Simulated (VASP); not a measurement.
# Ag2WS4 (I4mm) in VASP: single point with PBE

Aim: the single point of Ag2WS4 with PBE.

Everything below comes from runs of VASP 6.6.1. Logs are shortened: lines on timing, memory, paths and dates and some standing lists are left out, and cuts for length are marked.

## 1. The cell of the first run

It takes space group I4mm (No. 107, tetragonal). Conventional cell: a = 7.032 Å, b = 7.032 Å, c = 8.044 Å, α = 90.00°, β = 90.00°, γ = 90.00°. Ag (site symmetry 2mm) has 4 S at 2.51 Å within 3.3 Å. Within 3.1 Å of W (site symmetry 4mm) lie 4 S at 2.31 Å. S (site symmetry m) has 1 W at 2.31 Å and 2 Ag at 2.51 Å and 2 S at 3.18 Å within 3.2 Å.

The cell was generated, and may not be a known phase.

## 2. Single point, PBE

Contents of INCAR:

```
SYSTEM = Ag2WS4
PREC = Accurate
ENCUT = 500
EDIFF = 1E-6
ISMEAR = 0
SIGMA = 0.15
LREAL = .FALSE.
LASPH = .TRUE.
NELM = 120
ALGO = Normal
ISIF = 2
LWAVE = .FALSE.
LCHARG = .FALSE.
GGA = PE
NBANDS = 39
GGA_COMPAT = .FALSE.
```

Contents of KPOINTS:

```
Automatic mesh
0
G
  3 3 3
  0 0 0
```

Contents of POSCAR:

```
Ag2WS4
1.0
   -3.5158299567      3.5158299567      4.0218434180
    3.5158299567     -3.5158299567      4.0218434180
    3.5158299567      3.5158299567     -4.0218434180
Ag W S
2 1 4
Direct
    0.3790457285      0.8790457285      0.5000000000
    0.8790457285      0.3790457285      0.5000000000
    0.8468503804      0.8468503804      0.0000000000
    0.6873643862      0.6873643862      0.5479001411
    0.1394642451      0.1394642451      0.4520998589
    0.6873643862      0.1394642451      0.0000000000
    0.1394642451      0.6873643862      0.0000000000
```

Potentials or basis: VASP PAW PBE potentials, release 64 (Ag, W_sv, S).

Launch:

```sh
$ cat potpaw_PBE.64/Ag/POTCAR potpaw_PBE.64/W_sv/POTCAR potpaw_PBE.64/S/POTCAR > POTCAR
$ mpirun -np 1 vasp_std > vasp.out
```

OUTCAR:

```text
SYSTEM = Ag2WS4
   PREC = Accurate
   ENCUT = 500
   EDIFF = 1E-6
   ISMEAR = 0
   LREAL = .FALSE.
   LASPH = .TRUE.
   NELM = 120
   ISIF = 2
   GGA = PE

 ion  position               nearest neighbor table
   1  0.379  0.879  0.500-   4 2.51   5 2.51   6 2.51   7 2.51   3 3.53   3 3.53
   2  0.879  0.379  0.500-   4 2.51   5 2.51   7 2.51   6 2.51   3 3.53   3 3.53
   3  0.847  0.847  0.000-   6 2.31   7 2.31   4 2.31   5 2.31   1 3.53   2 3.53   1 3.53   2 3.53

   4  0.687  0.687  0.548-   3 2.31   2 2.51   1 2.51
   5  0.139  0.139  0.452-   3 2.31   2 2.51   1 2.51
   6  0.687  0.139  0.000-   3 2.31   2 2.51   1 2.51
   7  0.139  0.687  0.000-   3 2.31   1 2.51   2 2.51

  LATTYP: Found a body centered tetragonal cell.
 ALAT       =     7.0316599134
 C/A-ratio  =     1.1439243273

  Lattice vectors:

 A1 = (  -3.5158299567,   3.5158299567,   4.0218434180)
 A2 = (   3.5158299567,  -3.5158299567,   4.0218434180)
 A3 = (   3.5158299567,   3.5158299567,  -4.0218434180)

Analysis of symmetry for initial positions (statically):
=====================================================================
 Subroutine PRICEL returns:
 Original cell was already a primitive cell.

 Routine SETGRP: Setting up the symmetry group for a
 body centered tetragonal supercell.

 Subroutine GETGRP returns: Found  8 space group operations
 (whereof  8 operations were pure point group operations)
 out of a pool of 16 trial point group operations.

The static configuration has the point symmetry C_4v.

Analysis of symmetry for dynamics (positions and initial velocities):
=====================================================================
 Subroutine PRICEL returns:
 Original cell was already a primitive cell.

 Routine SETGRP: Setting up the symmetry group for a
 body centered tetragonal supercell.

 Subroutine GETGRP returns: Found  8 space group operations
 (whereof  8 operations were pure point group operations)
 out of a pool of 16 trial point group operations.

The dynamic configuration has the point symmetry C_4v.

 Subroutine INISYM returns: Found  8 space group operations
 (whereof  8 operations are pure point group operations),
 and found     1 'primitive' translations

----------------------------------------------------------------------------------------

                                     Primitive cell

  volume of cell :     198.8570

  direct lattice vectors                    reciprocal lattice vectors
    -3.515829957  3.515829957  4.021843418     0.000000000  0.142213931  0.124321101
     3.515829957 -3.515829957  4.021843418     0.142213931  0.000000000  0.124321101
     3.515829957  3.515829957 -4.021843418     0.142213931  0.142213931  0.000000000

  length of vectors
     6.395103209  6.395103209  6.395103209     0.188892928  0.188892928  0.201120870

  position of ions in fractional coordinates (direct lattice)
     0.379045729  0.879045729  0.500000000
     0.879045729  0.379045729  0.500000000
     0.846850380  0.846850380  0.000000000
     0.687364386  0.687364386  0.547900141
     0.139464245  0.139464245  0.452099859
     0.687364386  0.139464245  0.000000000
     0.139464245  0.687364386  0.000000000

  ion indices of the primitive-cell ions
   primitive index   ion index
                 1           1
                 2           2
                 3           3
                 4           4
                 5           5
                 6           6
                 7           7

----------------------------------------------------------------------------------------

 KPOINTS: Automatic mesh

Automatic generation of k-mesh.
 Grid dimensions read from file:
 generate k-points for:    3    3    3

 Generating k-lattice:

  Cartesian coordinates                     Fractional coordinates (reciprocal lattice)
     0.000000000  0.047404644  0.041440367     0.333333333  0.000000000  0.000000000
     0.047404644  0.000000000  0.041440367     0.000000000  0.333333333  0.000000000
     0.047404644  0.047404644  0.000000000     0.000000000  0.000000000  0.333333333

  Length of vectors
     0.062964309  0.062964309  0.067040290

  Shift w.r.t. Gamma in fractional coordinates (k-lattice)
     0.000000000  0.000000000  0.000000000

 Subroutine IBZKPT returns following result:
 ===========================================

 Found      6 irreducible k-points:

 Following reciprocal coordinates:
            Coordinates               Weight
  0.000000  0.000000  0.000000      1.000000
  0.333333 -0.000000  0.000000      8.000000
  0.333333  0.333333  0.000000      8.000000
 -0.333333  0.333333  0.000000      4.000000
 -0.333333  0.333333  0.333333      4.000000
 -0.333333 -0.333333  0.333333      2.000000
   k-points           NKPTS =      6   k-points in BZ     NKDIM =      6   number of bands    NBANDS=     39
   number of dos      NEDOS =    301   number of ions     NIONS =      7
   total plane-waves  NPLWV = 110592
   dimension x,y,z NGX =    48 NGY =   48 NGZ =   48
   dimension x,y,z NGXF=    96 NGYF=   96 NGZF=   96
   ions per type =               2   1   4
   NGX,Y,Z   is equivalent  to a cutoff of  12.48, 12.48, 12.48 a.u.
   NGXF,Y,Z  is equivalent  to a cutoff of  24.96, 24.96, 24.96 a.u.
 SYSTEM =  Ag2WS4
   PREC   = accura    normal or accurate (medium, high low for compatibility)
   ISTART =      0    job   : 0-new  1-cont  2-samecut
   ICHARG =      2    charge: 1-file 2-atom 10-const
   ISPIN  =      1    spin polarized calculation?
   LNONCOLLINEAR =      F non collinear calculations
   LSORBIT =      F    spin-orbit coupling
   LASPH  =      T    aspherical Exc in radial PAW
   ENCUT  =  500.0 eV  36.75 Ry    6.06 a.u.  11.66 11.66 11.66*2*pi/ulx,y,z
   NELM   =    120;   NELMIN=  2; NELMDL= -5     # of ELM steps
   EDIFF  = 0.1E-05   stopping-criterion for ELM
   LREAL  =      F    real-space projection
   EDIFFG = 0.1E-04   stopping-criterion for IOM
   NSW    =      0    number of steps for IOM
   IBRION =     -1    ionic relax: 0-MD 1-quasi-New 2-CG
   NFREE  =      0    steps in history (QN), initial steepest desc. (CG)
   ISIF   =      2    stress and relaxation
   ISYM   =      2    0-nonsym 1-usesym 2-fastsym
   POTIM  = 0.5000    time-step for ionic-motion
   TEBEG  =    0.0;   TEEND  =   0.0 temperature during run
   PSTRESS=    0.0 pullay stress
   NELECT =      60.0000    total number of electrons
   NUPDOWN=      -1.0000    fix difference up-down
   EMIN   =  10.00;   EMAX   =-10.00  energy-range for DOS
   EFERMI =   0.00;   METHOD = LEGACY
   ISMEAR =     0;   SIGMA  =   0.15  broadening in eV -4-tet -1-fermi 0-gaus
   EFERMI_NEDOS =   21; number of points for ismear=-14 and -15
   IALGO  =     38    algorithm
   IMIX   =      4    mixing-type and parameters
     AMIX     =   0.40;   BMIX     =  1.00
     AMIX_MAG =   1.60;   BMIX_MAG =  1.00
  volume/ion in A,a.u.               =      28.41       191.71
  Fermi-wavevector in a.u.,A,eV,Ry     =   1.098023  2.074963 16.403939  1.205656
  Thomas-Fermi vector in A             =   2.234394
   LORBIT       =      0    0 simple, 1 ext, 2 COOP (PROOUT), +10 PAW based schemes
   GGA     = PE    functional components
   LHFCALC =     F    Hartree Fock is set to
   AEXX    =    0.0000 exact exchange contribution
   IVDW    =     0    specifies the selected vdW correction
   LEPSILON=     F    determine dielectric tensor
   LRPA    =     F    only Hartree local field effects (RPA)
 non-spin polarized calculation
 Gauss-broadening in eV      SIGMA  =   0.15
  energy-cutoff  :      500.00
  volume of cell :      198.86
 maximum number of plane-waves:      5091
 NGX is ok and might be reduce to    48
   NGX = 23   NGY = 23   NGZ = 23

 number of electron      59.9999992 magnetization

 Free energy of the ion-electron system (eV)
  ---------------------------------------------------
  ext. energy  EPLUGINS =         0.00000000
  ---------------------------------------------------
  free energy    TOTEN  =       -33.18744748 eV

  energy without entropy =      -33.10360164  energy(sigma->0) =      -33.14552456

 E-fermi :   2.3928     XC(G=0):  -8.3549

 val. band max:        2.3844657992   @ k =   0.3333  -0.0000   0.0000
 cond. band min:       2.4150291292   @ k =   0.0000   0.0000   0.0000
 fundamental gap:      0.0305633301
 Fermi energy:         2.3927817781

 k-point     1 :       0.0000    0.0000    0.0000
  band No.  band energies     occupation
      1     -72.5495      2.00000
      2     -36.8151      2.00000
      3     -36.8151      2.00000
      4     -36.5502      2.00000
      5     -11.0442      2.00000
      6      -9.9212      2.00000
[... 31 lines left out ...]
     38       7.6345      0.00000
     39       7.7274      0.00000

 k-point     2 :       0.3333   -0.0000    0.0000
  band No.  band energies     occupation
      1     -72.5495      2.00000
      2     -36.8151      2.00000
      3     -36.8151      2.00000
      4     -36.5503      2.00000
      5     -10.8877      2.00000
      6      -9.9455      2.00000
[... 31 lines left out ...]
     38       7.1632      0.00000
     39       8.1783      0.00000

 k-point     3 :       0.3333    0.3333    0.0000
  band No.  band energies     occupation
      1     -72.5495      2.00000
      2     -36.8151      2.00000
      3     -36.8151      2.00000
      4     -36.5503      2.00000
      5     -10.7355      2.00000
      6     -10.0128      2.00000
[... 31 lines left out ...]
     38       7.5628      0.00000
     39       7.9743      0.00000

 k-point     4 :      -0.3333    0.3333    0.0000
  band No.  band energies     occupation
      1     -72.5495      2.00000
      2     -36.8151      2.00000
      3     -36.8151      2.00000
      4     -36.5503      2.00000
      5     -10.7807      2.00000
      6      -9.9938      2.00000
[... 31 lines left out ...]
     38       7.1573      0.00000
     39       8.4291      0.00000

 k-point     5 :      -0.3333    0.3333    0.3333
  band No.  band energies     occupation
      1     -72.5495      2.00000
      2     -36.8151      2.00000
      3     -36.8151      2.00000
      4     -36.5503      2.00000
      5     -10.8250      2.00000
      6     -10.0021      2.00000
[... 31 lines left out ...]
     38       7.0984      0.00000
     39       7.5741      0.00000

 k-point     6 :      -0.3333   -0.3333    0.3333
  band No.  band energies     occupation
      1     -72.5495      2.00000
      2     -36.8151      2.00000
      3     -36.8151      2.00000
      4     -36.5503      2.00000
      5     -10.9464      2.00000
      6      -9.8484      2.00000
[... 31 lines left out ...]
     38       7.6254      0.00000
     39       8.2258      0.00000

------------------------ aborting loop because EDIFF is reached ----------------------------------------

  FORCE on cell =-STRESS in cart. coord.  units (eV):
  Direction    XX          YY          ZZ          XY          YZ          ZX
  --------------------------------------------------------------------------------------
  -------------------------------------------------------------------------------------
  Total        0.2044377      0.2044377      0.1735960      0.0000000      0.0000000      0.0000000
  in kB        1.6471407      1.6471407      1.3986508      0.0000000      0.0000000      0.0000000
  external PRESSURE =       1.5643107 kB  Pullay stress =       0.0000000 kB

 VOLUME and BASIS-vectors are now :
 -----------------------------------------------------------------------------
  energy-cutoff  :      500.00
  volume of cell :      198.86
      direct lattice vectors                 reciprocal lattice vectors
    -3.515829957  3.515829957  4.021843418     0.000000000  0.142213931  0.124321101
     3.515829957 -3.515829957  4.021843418     0.142213931  0.000000000  0.124321101
     3.515829957  3.515829957 -4.021843418     0.142213931  0.142213931  0.000000000

 POSITION                                       TOTAL-FORCE (eV/Angst)
 -----------------------------------------------------------------------------------
      3.51583      0.00000      3.04893         0.000000      0.000000     -0.006521
      0.00000      3.51583      3.04893         0.000000      0.000000     -0.006521
      0.00000      0.00000      6.81180         0.000000      0.000000     -0.026101
      1.92632      1.92632      3.32538         0.022436      0.022436      0.009786
      1.58951      1.58951     -0.69647        -0.022436     -0.022436      0.009786
     -1.92632      1.92632      3.32538        -0.022436      0.022436      0.009786
      1.92632     -1.92632      3.32538         0.022436     -0.022436      0.009786
 -----------------------------------------------------------------------------------
    total drift:                                0.000002      0.000002     -0.000351

  FREE ENERGIE OF THE ION-ELECTRON SYSTEM (eV)
  ---------------------------------------------------
  free  energy   TOTEN  =       -33.1874474767 eV

  energy  without entropy=      -33.1036016436  energy(sigma->0) =      -33.14552456
```

Run time: 1.8 min. Hardware: 1 thread of Intel Xeon (Emerald Rapids), shared host; peak memory 0.33 GiB.

Results:

```yaml
Free_energy: -33.1874 eV
Pressure: 0.2 GPa
Largest_force: 0.033 eV/Å
Band_gap_on_the_k_mesh: zero (bands 30 and 31 overlap by 0.05 eV)
```

Forces on the atoms (eV/Å):
```
Ag   0.000  0.000 -0.007
Ag   0.000  0.000 -0.007
W    0.000  0.000 -0.026
S    0.022  0.022  0.010
S   -0.022 -0.022  0.010
S   -0.022  0.022  0.010
S    0.022 -0.022  0.010
```

Levels at points of the mesh, in eV from the Fermi level:
```
           k point  band 27  band 28  band 29  band 30  band 31  band 32  band 33  band 34
(0.00, 0.00, 0.00)    -1.36    -1.36    -0.48     0.02     0.05     1.24     1.24     1.69
```

Caveat: the k points lie up to 0.40 Å⁻¹ apart; spin-orbit coupling is left out, which moves the levels of the heavy elements.

The gap in the log of VASP goes by the Fermi energy; the results here count the filled bands.